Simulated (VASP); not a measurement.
A run of VASP 6.6.1 is set up as follows.

Contents of POSCAR:

```
LiGeN
1.0
    2.6080520000     -1.5060830000      0.0000000000
    2.6080520000      1.5060830000      0.0000000000
   -0.0145420000      0.0000000000      4.7298960000
Li Ge N
1 1 1
Direct
    0.8443320000      0.8443320000      0.0102980000
    0.1758900000      0.1758900000      0.5302760000
    0.5098030000      0.5098030000      0.7430170000
```

The input INCAR.step1:

```
SYSTEM = LiGeN
ALGO = Normal ; EDIFF = 1E-5
ENCUT = 520 ; GGA = PE
ISIF = 2 ; ISMEAR = 0
KPAR = 4 ; LASPH = .True.
LCHARG = .False. ; LREAL = .False.
LWAVE = .True. ; NBANDS = 18
NELM = 40 ; PREC = Accurate
SIGMA = 0.02
```

Contents of INCAR.step2:

```
SYSTEM = LiGeN
ALGO = Normal ; EDIFF = 1E-5
ENCUT = 520 ; GGA = PE
HFSCREEN = 0.2 ; ISIF = 2
ISMEAR = 0 ; ISTART = 1
KPAR = 4 ; LASPH = .True.
LCHARG = .False. ; LHFCALC = .True.
LREAL = .False. ; LWAVE = .False.
NBANDS = 18 ; NELM = 40
PREC = Accurate ; PRECFOCK = Fast
SIGMA = 0.02
```

The input KPOINTS:

```
k-points
0
Gamma
  8 8 4
  0 0 0
```

Potentials or basis: VASP PAW PBE potentials, release 64 (Li_sv, Ge_d, N).

Run with:

```sh
$ cat potpaw_PBE.64/Li_sv/POTCAR potpaw_PBE.64/Ge_d/POTCAR potpaw_PBE.64/N/POTCAR > POTCAR
$ cp INCAR.step1 INCAR
$ mpirun -np 4 vasp_std > vasp.out
$ cp INCAR.step2 INCAR
$ mpirun -np 4 vasp_std > vasp.out
```

Q: Estimate the band gap on the k mesh.

A: 2.06 eV, indirect (least direct gap 2.83 eV).

Q: What does it give for the largest force?

A: 0.672 eV/Å.

Forces in eV/Å, atoms in the order of the input:
```
Li  -0.003  0.000 -0.070
Ge   0.002  0.000  0.672
N    0.001  0.000 -0.602
```

Caveat: the PAW data sets were made with another functional, which shifts forces and pressure a little. A k mesh can miss the band edges.

The HSE06 single point behind this (3 atoms in its input) took 25 min on 4 MPI ranks of Intel Xeon Platinum 8488C (Sapphire Rapids). The host was shared with other jobs, which can slow a run.
